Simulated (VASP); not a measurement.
# GW-BSE spectrum of CuI (Marshite), part 2 of 3

What does the electron-hole attraction do to the spectrum of CuI (Marshite)? The cell is of the zinc-blende type, one of the forms listed for this formula. The start is a cell from a database of measured crystal structures.

VASP 6.6.1, plane waves and PAW; the level of theory is named at each step.

So far. Step 2 (Ground state): The cell has a gap of 1.11 eV on mesh and path. Spin-orbit coupling is left out, which can shift or reorder these edges. Step 3 (Empty bands): WAVECAR now holds 128 bands for 18 electrons. Its independent-particle dielectric tensor has xx, yy, zz = 7.5, 7.5, 7.5 on this mesh, which isn't tested for convergence in mesh or bands and lacks local fields.

The database entry behind the starting cell differs from later determinations by our own check (about 0.15 % long (mineral sample)), so it need not match the best structure at ambient conditions.

## (4) G0W0

This step: G0W0 on PBE; plane waves and PAW (Cu_GW, I_GW) (VASP 6.6.1).

G0W0 keeps orbitals and screening fixed and shifts each of the lowest NBANDSGW levels once. LWAVE keeps the quasiparticle levels in WAVECAR, and the W files hold the screened interaction for the next step.

The input, INCAR:

```
SYSTEM = CuI
PREC = Accurate
ENCUT = 440
ISMEAR = 0
SIGMA = 0.01
LREAL = .FALSE.
GGA = PE
NBANDS = 128
LASPH = .TRUE.
ALGO = EVGW0
NELMGW = 1
ENCUTGW = 100
NOMEGA = 48
PRECFOCK = Fast
NBANDSGW = 24
LWAVE = .TRUE.
LCHARG = .FALSE.
```

The input, POSCAR:

```
CuI
1.0
    0.0000000000      3.0315000000      3.0315000000
    3.0315000000      0.0000000000      3.0315000000
    3.0315000000      3.0315000000      0.0000000000
Cu I
1 1
Direct
    0.2500000000      0.2500000000      0.2500000000
    0.0000000000      0.0000000000      0.0000000000
```

The input, KPOINTS:

```
Automatic mesh
0
Gamma
6 6 6
0 0 0
```

PAW data sets: Cu_GW and I_GW (PBE family, release 64).

Launch:

```sh
$ mpirun -np 8 vasp_std
```

Output:

```text
[banner, memory and clock lines left out]
running    8 mpi-ranks, on    1 nodes
 distrk:  each k-point on    8 cores,    1 groups
 distr:  one band on    1 cores,    8 groups

 POSCAR found type information on POSCAR CuI
 POSCAR found :  2 types and       2 ions
 [... a notice as in an earlier step ...]

|                                                                             |
|           W    W    AA    RRRRR   N    N  II  N    N   GGGG   !!!           |
|           W    W   A  A   R    R  NN   N  II  NN   N  G    G  !!!           |
|           W    W  A    A  R    R  N N  N  II  N N  N  G       !!!           |
|           W WW W  AAAAAA  RRRRR   N  N N  II  N  N N  G  GGG   !            |
|           WW  WW  A    A  R   R   N   NN  II  N   NN  G    G                |
|           W    W  A    A  R    R  N    N  II  N    N   GGGG   !!!           |
|                                                                             |
|     The default for ENCUTGWSOFT is different in this version of VASP.       |
|     please manually set ENCUTGWSOFT =100 in the INCAR file.                 |
|                                                                             |

 LDA part: xc-table for (Slater+PW92), standard interpolation
 found WAVECAR, reading the header
 POSCAR, INCAR and KPOINTS ok, starting setup
 FFT: planning ... GRIDC
 FFT: planning ... GRID_SOFT
 FFT: planning ... GRID
 reading WAVECAR
 the WAVECAR file was read successfully
 initial charge from wavefunction
 available memory per node:     35.13 GB, setting MAXMEM to     35976

 The Fermi energy was updated, please check that it is located mid-gap
 values below the HOMO (VB) or above the LUMO (CB) will cause erroneous energies
 E-fermi :   4.5210

 calculate exact exchange contribution
 the WAVEDER file was read successfully
energies w=
    0.000    0.000    0.477    0.000    0.952    0.000    1.423    0.000
    1.888    0.000    2.347    0.000    2.798    0.000    3.241    0.000
    3.676    0.000    4.102    0.000    4.521    0.000    4.934    0.000
    5.340    0.000    5.742    0.000    6.140    0.000    6.536    0.000
    6.931    0.000    7.328    0.000    7.727    0.000    8.131    0.000
    8.542    0.000    8.963    0.000    9.395    0.000    9.841    0.000
   10.306    0.000   10.791    0.000   11.303    0.000   11.845    0.000
   12.425    0.000   13.049    0.000   13.725    0.000   14.464    0.000
   15.281    0.000   16.191    0.000   17.218    0.000   18.389    0.000
   19.741    0.000   21.328    0.000   23.219    0.000   25.519    0.000
   28.381    0.000   32.042    0.000   36.891    0.000   43.616    0.000
   53.546    0.000   69.647    0.000  100.134    0.000  179.368    0.000
 responsefunction array rank=     144
 LDA part: xc-table for (Slater+PW92), standard interpolation

 min. memory requirement per mpi rank    270.0 MB, per node   2159.9 MB

 allocating   6 responsefunctions rank=   144
 shmem allocating  48 responsefunctions rank=   144
 response function shared by NCSHMEM nodes    1
 Doing            6  frequencies on each core in blocks of           48
NQ=   1    0.0000    0.0000    0.0000,
|.........|.........|.........|.........|.........|.........|.........|.........
 performed        560000 updates of chi_q(r,r)
 total number of BLAS operations         84.23 Gflops
NQ=   2    0.1667    0.0000    0.0000,
|.........|.........|.........|.........|.........|.........|.........|.........
 performed       1538000 updates of chi_q(r,r)
 total number of BLAS operations        214.53 Gflops
NQ=   3    0.3333    0.0000    0.0000,
|.........|.........|.........|.........|.........|.........|.........|.........
 performed       2516000 updates of chi_q(r,r)
 total number of BLAS operations        363.65 Gflops
NQ=   4    0.5000    0.0000    0.0000,
|.........|.........|.........|.........|.........|.........|.........|.........
 performed       3347000 updates of chi_q(r,r)
 total number of BLAS operations        459.42 Gflops
NQ=   5    0.1667    0.1667    0.0000,
|.........|.........|.........|.........|.........|.........|.........|.........
 performed       4325000 updates of chi_q(r,r)
 total number of BLAS operations        589.72 Gflops
NQ=   6    0.3333    0.1667    0.0000,
|.........|.........|.........|.........|.........|.........|.........|.........
 performed       5832000 updates of chi_q(r,r)
 total number of BLAS operations        806.22 Gflops
NQ=   7    0.5000    0.1667    0.0000,
|.........|.........|.........|.........|.........|.........|.........|.........
 performed       7339000 updates of chi_q(r,r)
 total number of BLAS operations        988.63 Gflops
NQ=   8   -0.3333    0.1667    0.0000,
|.........|.........|.........|.........|.........|.........|.........|.........
 performed       8846000 updates of chi_q(r,r)
 total number of BLAS operations       1186.18 Gflops
NQ=   9   -0.1667    0.1667    0.0000,
|.........|.........|.........|.........|.........|.........|.........|.........
 performed      10156000 updates of chi_q(r,r)
 total number of BLAS operations       1371.64 Gflops
NQ=  10    0.3333    0.3333    0.0000,
|.........|.........|.........|.........|.........|.........|.........|.........
 performed      11134000 updates of chi_q(r,r)
 total number of BLAS operations       1501.94 Gflops
NQ=  11    0.5000    0.3333    0.0000,
|.........|.........|.........|.........|.........|.........|.........|.........
 performed      12641000 updates of chi_q(r,r)
 total number of BLAS operations       1687.33 Gflops
NQ=  12   -0.3333    0.3333    0.0000,
|.........|.........|.........|.........|.........|.........|.........|.........
 performed      13951000 updates of chi_q(r,r)
 total number of BLAS operations       1843.38 Gflops
NQ=  13    0.5000    0.5000    0.0000,
|.........|.........|.........|.........|.........|.........|.........|.........
 performed      14696000 updates of chi_q(r,r)
 total number of BLAS operations       1923.61 Gflops
NQ=  14    0.5000    0.3333    0.1667,
|.........|.........|.........|.........|.........|.........|.........|.........
 performed      16387000 updates of chi_q(r,r)
 total number of BLAS operations       2131.67 Gflops
NQ=  15   -0.3333    0.3333    0.1667,
|.........|.........|.........|.........|.........|.........|.........|.........
 performed      17980000 updates of chi_q(r,r)
 total number of BLAS operations       2321.37 Gflops
NQ=  16   -0.3333    0.5000    0.1667,
|.........|.........|.........|.........|.........|.........|.........|.........
 performed      19296000 updates of chi_q(r,r)
 total number of BLAS operations       2483.34 Gflops
 resolving degeneracies of screened two electron integrals

 calculate QP shifts <psi_nk| G(iteration)W_0 |psi_nk>: iteration 1
 writing wavefunctions
 entering main loop
```

Wall time 1.9 min (8 MPI ranks of Intel Xeon 6975P-C (Granite Rapids), shared host); peak memory 2.6 GiB.

From OUTCAR (step 4):

```text
The static configuration has the point symmetry T_d .

 Found     16 irreducible k-points:

   k-points           NKPTS =     16   k-points in BZ     NKDIM =    216   number of bands    NBANDS=    128

   NELECT =      18.0000    total number of electrons

 E-fermi :   4.5210

 QP shifts <psi_nk| G(iteration)W_0 |psi_nk>: iteration 1
 for sc-GW calculations column KS-energies equals QP-energies in previous step
 and V_xc(KS)=  KS-energies - (<T + V_ion + V_H > + <T+V_H+V_ion>^1  + <V_x>^1)
 k-point   1 :       0.0000    0.0000    0.0000
  band No.  KS-energies  QP-energies   sigma(KS)   V_xc(KS)     V^pw_x(r,r')   Z            occupation Imag(sigma)
    ...
      6       2.1170       1.3102     -20.1429     -18.8732     -28.3566       0.6355       2.0000       0.2214
      7       3.9648       3.2386     -18.0224     -17.0007     -22.9810       0.7108       2.0000       0.1297
      8       3.9648       3.2386     -18.0224     -17.0007     -22.9810       0.7108       2.0000       0.1297
      9       3.9648       3.2386     -18.0224     -17.0007     -22.9810       0.7108       2.0000       0.1297
     10       5.0771       5.5133      -8.7673      -9.3204      -5.1192       0.7887       0.0000      -0.0661
     11       8.8508       9.1346      -8.9057      -9.2746      -4.8207       0.7692       0.0000      -0.1054
     12       8.8508       9.1346      -8.9057      -9.2746      -4.8207       0.7692       0.0000      -0.1054
     13       8.8508       9.1346      -8.9057      -9.2746      -4.8207       0.7692       0.0000      -0.1054
    ...

 k-point   2 :       0.1667    0.0000    0.0000
  band No.  KS-energies  QP-energies   sigma(KS)   V_xc(KS)     V^pw_x(r,r')   Z            occupation Imag(sigma)
    ...
      6       2.1082       1.3031     -20.1044     -18.8365     -28.3104       0.6350       2.0000       0.2222
      7       3.0977       2.3590     -18.6005     -17.5136     -24.7615       0.6797       2.0000       0.1634
      8       3.7721       3.0265     -18.0109     -16.9559     -23.1436       0.7067       2.0000       0.1344
      9       3.7721       3.0265     -18.0109     -16.9559     -23.1436       0.7067       2.0000       0.1344
     10       6.0094       6.4367      -9.2477      -9.7934      -5.5813       0.7830       0.0000      -0.0717
     11       8.8446       9.1116      -8.9726      -9.3190      -4.9769       0.7707       0.0000      -0.1068
     12       9.1983       9.5003      -9.0366      -9.4309      -4.8801       0.7659       0.0000      -0.1134
     13       9.1983       9.5003      -9.0366      -9.4309      -4.8801       0.7659       0.0000      -0.1134
    ...

 k-point   3 :       0.3333    0.0000    0.0000
  band No.  KS-energies  QP-energies   sigma(KS)   V_xc(KS)     V^pw_x(r,r')   Z            occupation Imag(sigma)
    ...
      6       2.1189       1.3168     -20.1303     -18.8685     -28.3574       0.6356       2.0000       0.2233
      7       2.4114       1.6230     -19.8403     -18.6174     -27.6567       0.6448       2.0000       0.2156
      8       3.4260       2.6503     -18.0307     -16.9162     -23.5073       0.6960       2.0000       0.1446
      9       3.4260       2.6503     -18.0307     -16.9162     -23.5073       0.6960       2.0000       0.1446
     10       6.1943       6.6129      -9.1189      -9.6547      -5.3742       0.7813       0.0000      -0.0769
     11       9.4570       9.7428      -9.1148      -9.4895      -5.0249       0.7629       0.0000      -0.1183
     12       9.4570       9.7428      -9.1148      -9.4895      -5.0249       0.7629       0.0000      -0.1183
     13      10.3788      10.6404      -8.8834      -9.2284      -4.4740       0.7583       0.0000      -0.1715
    ...

[... 7 parts as in an earlier step ...]

[... 5 further parts left out ...]
```

This step gave:

```yaml
quasiparticle_gap_on_the_mesh: 2.275 eV
smallest_direct_quasiparticle_gap_on_the_mesh: 2.275 eV
gap_of_the_starting_orbitals_on_the_mesh: 1.112 eV
```

GW takes the gap from 1.112 to 2.275 eV. Spin-orbit coupling is left out. The value holds for 128 bands, ENCUTGW = 100 eV and this mesh, and isn't shown to be converged in them.

## (5) BSE, Tamm-Dancoff

This step: BSE on G0W0 on PBE; plane waves and PAW (Cu_GW, I_GW) (VASP 6.6.1).

The Bethe-Salpeter equation adds the screened attraction of electron and hole to the quasiparticle pairs; ANTIRES = 0 leaves out the coupling to antiresonant pairs.

The input, INCAR:

```
SYSTEM = CuI
PREC = Accurate
ENCUT = 440
ISMEAR = 0
SIGMA = 0.01
LREAL = .FALSE.
GGA = PE
NBANDS = 128
LASPH = .TRUE.
ALGO = BSE
NBANDSO = 5
NBANDSV = 4
OMEGAMAX = 25
NEDOS = 1000
CSHIFT = 0.1
PRECFOCK = Fast
LWAVE = .FALSE.
LCHARG = .FALSE.
ENCUTGW = 100
ANTIRES = 0
```

POSCAR is that of step 4.

KPOINTS is that of step 4.

Launch:

```sh
$ mpirun -np 8 vasp_std
```

Output:

```text
[banner, memory and clock lines left out]
running    8 mpi-ranks, on    1 nodes
 distrk:  each k-point on    8 cores,    1 groups
 distr:  one band on    1 cores,    8 groups

 POSCAR found type information on POSCAR CuI
 POSCAR found :  2 types and       2 ions
|                                                                             |
|           W    W    AA    RRRRR   N    N  II  N    N   GGGG   !!!           |
|           W    W   A  A   R    R  NN   N  II  NN   N  G    G  !!!           |
|           W    W  A    A  R    R  N N  N  II  N N  N  G       !!!           |
|           W WW W  AAAAAA  RRRRR   N  N N  II  N  N N  G  GGG   !            |
|           WW  WW  A    A  R   R   N   NN  II  N   NN  G    G                |
|           W    W  A    A  R    R  N    N  II  N    N   GGGG   !!!           |
|                                                                             |
|     For optimal performance we recommend to set                             |
|       NCORE = 2 up to number-of-cores-per-socket                            |
|     NCORE specifies how many cores store one orbital (NPAR=cpu/NCORE).      |
|     This setting can greatly improve the performance of VASP for DFT.       |
|     The default, NCORE=1 might be grossly inefficient on modern             |
|     multi-core architectures or massively parallel machines. Do your        |
|     Unfortunately you need to use the default for GW and RPA                |
|     calculations (for HF NCORE is supported but not extensively tested      |
|     yet).                                                                   |
|                                                                             |

|                                                                             |
|           W    W    AA    RRRRR   N    N  II  N    N   GGGG   !!!           |
|           W    W   A  A   R    R  NN   N  II  NN   N  G    G  !!!           |
|           W    W  A    A  R    R  N N  N  II  N N  N  G       !!!           |
|           W WW W  AAAAAA  RRRRR   N  N N  II  N  N N  G  GGG   !            |
|           WW  WW  A    A  R   R   N   NN  II  N   NN  G    G                |
|           W    W  A    A  R    R  N    N  II  N    N   GGGG   !!!           |
|                                                                             |
|     The default for ENCUTGWSOFT is different in this version of VASP.       |
|     please manually set ENCUTGWSOFT =100 in the INCAR file.                 |
|                                                                             |

 LDA part: xc-table for (Slater+PW92), standard interpolation
 found WAVECAR, reading the header
 POSCAR, INCAR and KPOINTS ok, starting setup
 FFT: planning ... GRIDC
 FFT: planning ... GRID_SOFT
 FFT: planning ... GRID
 reading WAVECAR
 the WAVECAR file was read successfully
 initial charge from wavefunction
 available memory per node:     36.76 GB, setting MAXMEM to     37640

 The Fermi energy was updated, please check that it is located mid-gap
 values below the HOMO (VB) or above the LUMO (CB) will cause erroneous energies
 E-fermi :   4.3759

 the WAVEDER file was read successfully
 responsefunction array rank=     144

 min. memory requirement per mpi rank    207.3 MB, per node   1658.1 MB

 Doing            0  frequencies on each core in blocks of            0
 Found all WFULLXXXX.tmp files
 reading now WFULL0001.tmp
 reading now WFULL0002.tmp
 reading now WFULL0003.tmp
 reading now WFULL0004.tmp
 reading now WFULL0005.tmp
 reading now WFULL0006.tmp
 reading now WFULL0007.tmp
 reading now WFULL0008.tmp
 reading now WFULL0009.tmp
 reading now WFULL0010.tmp
 reading now WFULL0011.tmp
 reading now WFULL0012.tmp
 reading now WFULL0013.tmp
 reading now WFULL0014.tmp
 reading now WFULL0015.tmp
 reading now WFULL0016.tmp
 parallelization over k-points
 Using distributed matrix
 Using distributed eigensolver
 allocating two-electron 4 orbital integral table    5    4    5    4
 BSE setting up matrix
 available memory per node:     36.54 GB, setting MAXMEM to     37416
 Calculate matrix elements of the BSE Hamiltonian:
 Workload is divided into blocks of two-electron 4 orbital integrals computed in
  parallel.
 Each block/integral has dimensions  of (   5,   4,   5,   4) orbitals
 Total number of blocks/integrals:                23436
 Number of spins:                                     1
 Number of kpoints:                                 216
 Spin channel:                                        1
  Number of blocks of unoccupied bands:               1
  Number of blocks of occupied bands:                 1
 Number of rows/columns of blocks:                  216

                                                        Time (sec)
               Integrals                 Ranks       Real         CPU
  [         1 -       1728/     23436]     8         1.36        0.00
  [      1729 -       3456/     23436]     8         2.71        0.00
  [      3457 -       5184/     23436]     8         4.04        0.00
  [      5185 -       6912/     23436]     8         5.35        0.00
  [      6913 -       8640/     23436]     8         6.65        0.00
  [      8641 -      10368/     23436]     8         7.96        0.00
  [     10369 -      12096/     23436]     8         9.26        0.00
  [     12097 -      13824/     23436]     8        10.57        0.00
  [     13825 -      15552/     23436]     8        11.88        0.00
  [     15553 -      17280/     23436]     8        13.19        0.00
  [     17281 -      19008/     23436]     8        14.49        0.00
  [     19009 -      20736/     23436]     8        15.79        0.00
  [     20737 -      22464/     23436]     8        17.10        0.00
  [     22465 -      23328/     23436]     8        17.75        0.00
  [     23329 -      23436/     23436]     8        17.91        0.00

 BSE redistributing all elements
 BSE diagonalizing matrix PDSYEVX_ZHEEVX_DESC
 BSE calculating oscillator strength
```

Wall time 25 s (8 MPI ranks); peak memory 3.4 GiB; 3.2 min of CPU time.

Parts of OUTCAR (step 5):

```text
   NELECT =      18.0000    total number of electrons

 E-fermi :   4.3759

[... 8 parts as in an earlier step ...]

[... 2 further parts left out ...]
```

Numbers from this step:

| Quantity | Value |
| --- | --- |
| lowest excitation | 1.999 eV |

The imaginary dielectric function, xx has structure finer than the step of the table below, so its rows give means over 0.5 eV, whole bins alone (the curve runs from 0 to 25 eV). Peaks (eV: height): 2.00: 5.94, 3.05: 11.0, 3.63: 8.42, 4.68: 10.8, 5.76: 6.93, 6.43: 5.34.

From 5 filled and 4 empty bands alone, without any pair above OMEGAMAX = 25 eV, so strength is missing wherever others contribute; lines are broadened by CSHIFT, which also makes the tail under the first line. Table of imaginary dielectric function, xx by photon energy; means over each step:

```tsv
photon energy (eV)	imaginary dielectric function, xx
0.5	0.0375
1.0	0.101
1.5	0.375
2.0	2.92
2.5	0.868
3.0	5.46
3.5	4.94
4.0	3.85
4.5	7.14
5.0	6.43
5.5	4.70
6.0	4.39
6.5	4.41
7.0	2.27
7.5	1.65
8.0	1.36
8.5	0.678
9.0	0.456
9.5	0.428
10.0	0.288
10.5	0.170
11.0	0.0714
11.5	0.0411
12.0	0.0246
12.5	0.0186
13.0	0.0137
13.5	0.0113
14.0	0.00962
14.5	0.00832
15.0	0.00726
15.5	0.00635
16.0	0.00566
16.5	0.00503
17.0	0.00450
17.5	0.00405
18.0	0.00367
18.5	0.00334
19.0	0.00304
19.5	0.00279
20.0	0.00255
20.5	0.00235
21.0	0.00216
21.5	0.00199
22.0	0.00185
22.5	0.00172
23.0	0.00159
23.5	0.00148
24.0	0.00139
24.5	0.00130
```

Some of the lowest 40 states alone, with states under 2.5 meV apart joined, scaled to the strongest line shown. Exciton lines, with heights relative to the strongest:

```tsv
position (eV)	lines merged	oscillator strength
1.999	3	55
3.045	3	100
3.139	5	0.0
3.158	8	0.0
3.597	3	76
3.659	5	0.0
3.702	8	0.4
```

The lowest excitation lies at 1.999 eV, -276 meV against the direct gap of these orbitals, a distance that this coarse mesh makes far too large. Peak heights aren't converged with the mesh, least of all at the onset.

(Continued in part 3 of 3.)

[Lines on the potential files, build, host, timing and source positions are cut from VASP's logs without a mark.]

[Logs are printed without paths, hosts, clocks, repeated set-up lines and the standing remarks that a program may print on its own settings, such as how far it seeks lower states.]

[Hosts, paths, dates, database ids (printed as entryN), source tags and the programs' standing remarks are cut or masked in the printed files.]

[Pressures printed for these runs are not shown converged in the cutoff: they can be off by several GPa and have the wrong sign.]

[In band tables of VASP the shares of atoms and orbitals are scaled to a sum of 1 inside the atoms' spheres.]
